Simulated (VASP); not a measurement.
# In2Bi (P6/mmm) in VASP: further runs

In2Bi is run at these levels: PBEsol; tasks: electric field gradients.

Program: VASP 6.6.1. These are calculated values, not measurements. Logs are shortened: lines on timing, memory, paths and dates and some standing lists are left out, and cuts for length are marked.

## (1) The cell of the first run

It takes space group P6/mmm (No. 191, hexagonal). Conventional cell: a = 5.294 Å, b = 5.294 Å, c = 3.161 Å, α = 90.00°, β = 90.00°, γ = 120.00°. Within 4.0 Å of In (site symmetry -6m2) lie 5 In at 3.06 to 3.16 Å and 6 Bi at 3.44 Å. Within 4.2 Å of Bi (site symmetry 6/mmm) lie 2 Bi at 3.16 Å and 12 In at 3.44 Å.

## (2) Electric field gradients, PBEsol (volume scaled by 0.85)

File INCAR:

```
SYSTEM = In2Bi
  ALGO = Normal
  EDIFF = 1E-8
  ENCUT = 520
  GGA = PS
  ISIF = 2
  ISMEAR = -1
  LASPH = .True.
  LCHARG = .False.
  LEFG = .True.
  LREAL = .False.
  LWAVE = .False.
  NBANDS = 28
  NELM = 100
  PREC = Accurate
  SIGMA = 0.05
```

File KPOINTS:

```
k-points
0
Gamma
  8 8 11
  0 0 0
```

File POSCAR:

```
In2Bi
1.0
    5.2939097743      0.0000000000      0.0000000000
   -2.6469548871      4.5846603499      0.0000000000
    0.0000000000      0.0000000000      3.1605780144
In Bi
2 1
Direct
    0.6666666667      0.3333333333      0.5000000000
    0.3333333333      0.6666666667      0.5000000000
    0.0000000000      0.0000000000      0.0000000000
```

Potentials or basis: VASP PAW PBE potentials, release 64 (In_d, Bi_d).

The run is started by

```console
> cat potpaw_PBE.64/In_d/POTCAR potpaw_PBE.64/Bi_d/POTCAR > POTCAR
> mpirun -np 1 vasp_std > vasp.out
```

OUTCAR:

```text
SYSTEM = In2Bi
   EDIFF = 1E-8
   ENCUT = 520
   GGA = PS
   ISIF = 2
   ISMEAR = -1
   LASPH = .True.
   LREAL = .False.
   NELM = 100
   PREC = Accurate

 ion  position               nearest neighbor table
   1  0.667  0.333  0.500-   2 3.06   2 3.06   2 3.06   3 3.44   3 3.44   3 3.44   3 3.44   3 3.44
                             3 3.44
   2  0.333  0.667  0.500-   1 3.06   1 3.06   1 3.06   3 3.44   3 3.44   3 3.44   3 3.44   3 3.44
                             3 3.44
   3  0.000  0.000  0.000-   1 3.44   2 3.44   1 3.44   2 3.44   2 3.44   2 3.44   1 3.44   1 3.44
                             1 3.44   1 3.44   2 3.44   2 3.44

  LATTYP: Found a hexagonal cell.
 ALAT       =     5.2939097743
 C/A-ratio  =     0.5970215113

  Lattice vectors:

 A1 = (   5.2939097743,   0.0000000000,   0.0000000000)
 A2 = (  -2.6469548871,   4.5846603499,   0.0000000000)
 A3 = (   0.0000000000,   0.0000000000,   3.1605780144)

Analysis of symmetry for initial positions (statically):
=====================================================================
 Subroutine PRICEL returns:
 Original cell was already a primitive cell.

 Routine SETGRP: Setting up the symmetry group for a
 hexagonal supercell.

 Subroutine GETGRP returns: Found 24 space group operations
 (whereof 24 operations were pure point group operations)
 out of a pool of 24 trial point group operations.

The static configuration has the point symmetry D_6h.

Analysis of symmetry for dynamics (positions and initial velocities):
=====================================================================
 Subroutine PRICEL returns:
 Original cell was already a primitive cell.

 Routine SETGRP: Setting up the symmetry group for a
 hexagonal supercell.

 Subroutine GETGRP returns: Found 24 space group operations
 (whereof 24 operations were pure point group operations)
 out of a pool of 24 trial point group operations.

The dynamic configuration has the point symmetry D_6h.

 Subroutine INISYM returns: Found 24 space group operations
 (whereof 24 operations are pure point group operations),
 and found     1 'primitive' translations

----------------------------------------------------------------------------------------

                                     Primitive cell

  volume of cell :      76.7097

[... 126 lines left out ...]
   NGX = 19   NGY = 19   NGZ = 11

 number of electron      41.0000017 magnetization

 Free energy of the ion-electron system (eV)
  ---------------------------------------------------
  ext. energy  EPLUGINS =         0.00000000
  ---------------------------------------------------
  free energy    TOTEN  =       -10.01866164 eV

  energy without entropy =      -10.00082194  energy(sigma->0) =      -10.00974179

 E-fermi :   8.6503     XC(G=0): -10.8188

 val. band max:        8.6317751537   @ k =   0.3750   0.2500   0.0909
 cond. band min:       8.6588845292   @ k =   0.0000   0.0000   0.1818
 fundamental gap:      0.0271093754
 Fermi energy:         8.6503047517

 k-point     1 :       0.0000    0.0000    0.0000
  band No.  band energies     occupation
      1     -14.5641      2.00000
      2     -14.3290      2.00000
      3     -14.3290      2.00000
      4     -14.2808      2.00000
      5     -14.2808      2.00000
      6      -6.3511      2.00000
[... 733 lines left out ...]
     27      14.4799      0.00000
     28      16.3351      0.00000

 [... further k-points ...]
[... 5 lines left out ...]
  --------------------------------------------------------------------------------------
  -------------------------------------------------------------------------------------
  Total        2.1553668      2.1553668      2.1980846      0.0000000     -0.0000000     -0.0000000
  in kB       45.0175197     45.0175197     45.9097331      0.0000000     -0.0000000     -0.0000000
  external PRESSURE =      45.3149242 kB  Pullay stress =       0.0000000 kB

 VOLUME and BASIS-vectors are now :
 -----------------------------------------------------------------------------
  energy-cutoff  :      520.00
  volume of cell :       76.71
      direct lattice vectors                 reciprocal lattice vectors
     5.293909774  0.000000000  0.000000000     0.188896306  0.109059333  0.000000000
    -2.646954887  4.584660350  0.000000000     0.000000000  0.218118666  0.000000000
     0.000000000  0.000000000  3.160578014     0.000000000  0.000000000  0.316397822

 POSITION                                       TOTAL-FORCE (eV/Angst)
 -----------------------------------------------------------------------------------
      2.64695      1.52822      1.58029         0.000000      0.000000      0.000000
     -0.00000      3.05644      1.58029        -0.000000      0.000000     -0.000000
      0.00000      0.00000      0.00000         0.000000     -0.000000     -0.000000
 -----------------------------------------------------------------------------------
    total drift:                               -0.000000      0.000000      0.000000

  FREE ENERGIE OF THE ION-ELECTRON SYSTEM (eV)
  ---------------------------------------------------
  free  energy   TOTEN  =       -10.0186616383 eV

  energy  without entropy=      -10.0008219367  energy(sigma->0) =      -10.00974179

 Electric field gradients (V/A^2)
---------------------------------------------------------------------
 ion       V_xx      V_yy      V_zz      V_xy      V_xz      V_yz
---------------------------------------------------------------------
   1      -4.885    -4.883     9.768     0.001     0.000     0.000
   2      -4.885    -4.883     9.768     0.001     0.000    -0.000
   3     -25.554   -25.557    51.110    -0.002    -0.000     0.000
---------------------------------------------------------------------

 Electric field gradients after diagonalization (V/A^2)
 (convention: |V_zz| > |V_xx| > |V_yy|)
----------------------------------------------------------------------
 ion       V_xx      V_yy      V_zz     asymmetry (V_yy - V_xx)/ V_zz
----------------------------------------------------------------------
   1      -4.885    -4.882     9.768       0.000
   2      -4.885    -4.882     9.768       0.000
   3     -25.558   -25.552    51.110       0.000
----------------------------------------------------------------------

           NMR quadrupolar parameters

 Cq : quadrupolar parameter    Cq=e*Q*V_zz/h
 eta: asymmetry parameters     (V_yy - V_xx)/ V_zz
 Q  : nuclear electric quadrupole moment in mb (millibarn)
----------------------------------------------------------------------
 ion       Cq(MHz)       eta       Q (mb)
----------------------------------------------------------------------
   1       0.024       0.000       1.000
   2       0.024       0.000       1.000
   3       0.124       0.000       1.000
----------------------------------------------------------------------
```

stdout:

```text
POSCAR found type information on POSCAR InBi
 POSCAR found :  2 types and       3 ions
 scaLAPACK will be used
 -----------------------------------------------------------------------------
|                                                                             |
|                                                                             |
|     You enforced a specific xc type in the INCAR file but a different       |
|     I HOPE YOU KNOW WHAT YOU ARE DOING!                                     |
|                                                                             |
 -----------------------------------------------------------------------------

 LDA part: xc-table for (Slater+PW92), standard interpolation
 POSCAR, INCAR and KPOINTS ok, starting setup
 FFT: planning ... GRIDC
 FFT: planning ... GRID_SOFT
 FFT: planning ... GRID
 WAVECAR not read
 entering main loop
ion   1

ion   2

ion   3
```

Wall time 40 s (1 thread of Intel Xeon 6975P-C (Granite Rapids), shared host); peak memory 0.26 GiB.

What came out:

| Quantity | Value |
| --- | --- |
| Free energy | -10.0187 eV |
| Pressure | 4.5 GPa |

Electric field gradients, principal values (V/Å²):
| atom | least | middle | greatest (by size) |
| --- | --- | --- | --- |
| 1 In | -4.882 | -4.885 | 9.768 |
| 2 In | -4.882 | -4.885 | 9.768 |
| 3 Bi | -25.552 | -25.558 | 51.110 |

Caveat: the cell differs from its parent crystal (volume scaled by 0.85); without QUAD_EFG the Cq values of the log hold for a quadrupole moment of 1 mb, not for the nuclei; the PAW data sets were made with another functional, which shifts forces and pressure a little; spin-orbit coupling is left out, which moves the levels of the heavy elements.

## (3) Electric field gradients, PBEsol

This run uses another cell than the first one, of 30.08 Å³/atom, 1.176 times its volume.

File INCAR:

```
SYSTEM = In2Bi
PREC = Accurate
ENCUT = 520
EDIFF = 1E-8
ISMEAR = -1
SIGMA = 0.05
LREAL = .False.
LASPH = .True.
NELM = 100
ALGO = Normal
ISIF = 2
LWAVE = .False.
LCHARG = .False.
GGA = PS
LEFG = .True.
NBANDS = 28
```

File KPOINTS:

```
Automatic mesh
0
Gamma
  8 8 11
  0 0 0
```

File POSCAR:

```
In2Bi
1.0
    5.6383623857      0.0000000000      0.0000000000
   -2.8191811929      4.8829650618      0.0000000000
    0.0000000000      0.0000000000      3.2778923683
In Bi
2 1
Direct
    0.6666666667      0.3333333333      0.5000000000
    0.3333333333      0.6666666667      0.5000000000
    0.0000000000      0.0000000000      0.0000000000
```

Potentials or basis: VASP PAW PBE potentials, release 64 (In_d, Bi_d).

The run is started by

```console
> cat potpaw_PBE.64/In_d/POTCAR potpaw_PBE.64/Bi_d/POTCAR > POTCAR
> mpirun -np 1 vasp_std > vasp.out
```

OUTCAR:

```text
SYSTEM = In2Bi
   PREC = Accurate
   ENCUT = 520
   EDIFF = 1E-8
   ISMEAR = -1
   LREAL = .False.
   LASPH = .True.
   NELM = 100
   ISIF = 2
   GGA = PS

 ion  position               nearest neighbor table
   1  0.667  0.333  0.500-   2 3.26   2 3.26   2 3.26   3 3.64   3 3.64   3 3.64   3 3.64   3 3.64
                             3 3.64
   2  0.333  0.667  0.500-   1 3.26   1 3.26   1 3.26   3 3.64   3 3.64   3 3.64   3 3.64   3 3.64
                             3 3.64
   3  0.000  0.000  0.000-   1 3.64   2 3.64   1 3.64   2 3.64   1 3.64   1 3.64   2 3.64   2 3.64
                             1 3.64   1 3.64   2 3.64   2 3.64

  LATTYP: Found a hexagonal cell.
 ALAT       =     5.6383623857
 C/A-ratio  =     0.5813553908

  Lattice vectors:

 A1 = (   5.6383623857,   0.0000000000,   0.0000000000)
 A2 = (  -2.8191811929,   4.8829650618,   0.0000000000)
 A3 = (   0.0000000000,   0.0000000000,   3.2778923683)

Analysis of symmetry for initial positions (statically):
=====================================================================
[... 945 lines left out ...]

 POSITION                                       TOTAL-FORCE (eV/Angst)
 -----------------------------------------------------------------------------------
      2.81918      1.62766      1.63895         0.000000     -0.000000      0.000000
     -0.00000      3.25531      1.63895        -0.000000      0.000000      0.000000
      0.00000      0.00000      0.00000         0.000000      0.000000      0.000000
 -----------------------------------------------------------------------------------
    total drift:                                0.000000      0.000000     -0.000000

  FREE ENERGIE OF THE ION-ELECTRON SYSTEM (eV)
  ---------------------------------------------------
  free  energy   TOTEN  =       -10.0471667646 eV

  energy  without entropy=      -10.0296405772  energy(sigma->0) =      -10.03840367

 Electric field gradients (V/A^2)
---------------------------------------------------------------------
 ion       V_xx      V_yy      V_zz      V_xy      V_xz      V_yz
---------------------------------------------------------------------
   1       0.488     0.488    -0.977    -0.000     0.000    -0.000
   2       0.488     0.488    -0.977    -0.000     0.000     0.000
   3     -63.929   -63.930   127.859    -0.001    -0.000     0.000
---------------------------------------------------------------------

 Electric field gradients after diagonalization (V/A^2)
 (convention: |V_zz| > |V_xx| > |V_yy|)
----------------------------------------------------------------------
 ion       V_xx      V_yy      V_zz     asymmetry (V_yy - V_xx)/ V_zz
----------------------------------------------------------------------
   1       0.488     0.488    -0.977       0.000
   2       0.488     0.488    -0.977       0.000
   3     -63.931   -63.928   127.859       0.000
----------------------------------------------------------------------

           NMR quadrupolar parameters

 Cq : quadrupolar parameter    Cq=e*Q*V_zz/h
 eta: asymmetry parameters     (V_yy - V_xx)/ V_zz
 Q  : nuclear electric quadrupole moment in mb (millibarn)
----------------------------------------------------------------------
 ion       Cq(MHz)       eta       Q (mb)
----------------------------------------------------------------------
   1      -0.002       0.000       1.000
   2      -0.002       0.000       1.000
   3       0.309       0.000       1.000
----------------------------------------------------------------------
```

OSZICAR:

```text
N       E                     dE             d eps       ncg     rms          rms(c)
DAV:   1     0.395693875141E+03    0.39569E+03   -0.20160E+04  3360   0.188E+03
DAV:   2     0.276640769877E+02   -0.36803E+03   -0.36246E+03  3368   0.459E+02
DAV:   3    -0.860925510786E+01   -0.36273E+02   -0.35893E+02  3960   0.168E+02
DAV:   4    -0.100350841338E+02   -0.14258E+01   -0.14217E+01  3940   0.361E+01
DAV:   5    -0.101166968270E+02   -0.81613E-01   -0.81602E-01  5080   0.731E+00    0.266E+00
DAV:   6    -0.100590473146E+02    0.57650E-01   -0.12857E-01  4280   0.456E+00    0.121E+00
DAV:   7    -0.100480193989E+02    0.11028E-01   -0.33999E-02  4444   0.206E+00    0.336E-01
DAV:   8    -0.100471645978E+02    0.85480E-03   -0.18366E-03  4080   0.435E-01    0.479E-02
DAV:   9    -0.100471653260E+02   -0.72817E-06   -0.11978E-04  4860   0.112E-01    0.111E-02
DAV:  10    -0.100471666749E+02   -0.13489E-05   -0.66316E-06  4520   0.291E-02    0.552E-03
DAV:  11    -0.100471668716E+02   -0.19668E-06   -0.66759E-07  4020   0.728E-03    0.187E-03
DAV:  12    -0.100471668024E+02    0.69178E-07   -0.11512E-07  3704   0.294E-03    0.285E-04
DAV:  13    -0.100471667578E+02    0.44561E-07   -0.56865E-09  2220   0.674E-04    0.902E-05
DAV:  14    -0.100471667646E+02   -0.67557E-08   -0.21337E-09  2044   0.395E-04
   1 F= -.10047167E+02 E0= -.10038404E+02  d E =-.175262E-01
```

Run time: 52 s. Hardware: 1 thread of Intel Xeon 6975P-C (Granite Rapids), shared host; peak memory 0.27 GiB.

What came out:

- Free energy: -10.0472 eV
- Pressure: -2.8 GPa

Electric field gradients, principal values (V/Å²):
```csv
atom,least,middle,greatest (by size)
1 In,0.488,0.488,-0.977
2 In,0.488,0.488,-0.977
3 Bi,-63.928,-63.931,127.859
```

Caveat: without QUAD_EFG the Cq values of the log hold for a quadrupole moment of 1 mb, not for the nuclei; the PAW data sets were made with another functional, which shifts forces and pressure a little; spin-orbit coupling is left out, which moves the levels of the heavy elements.
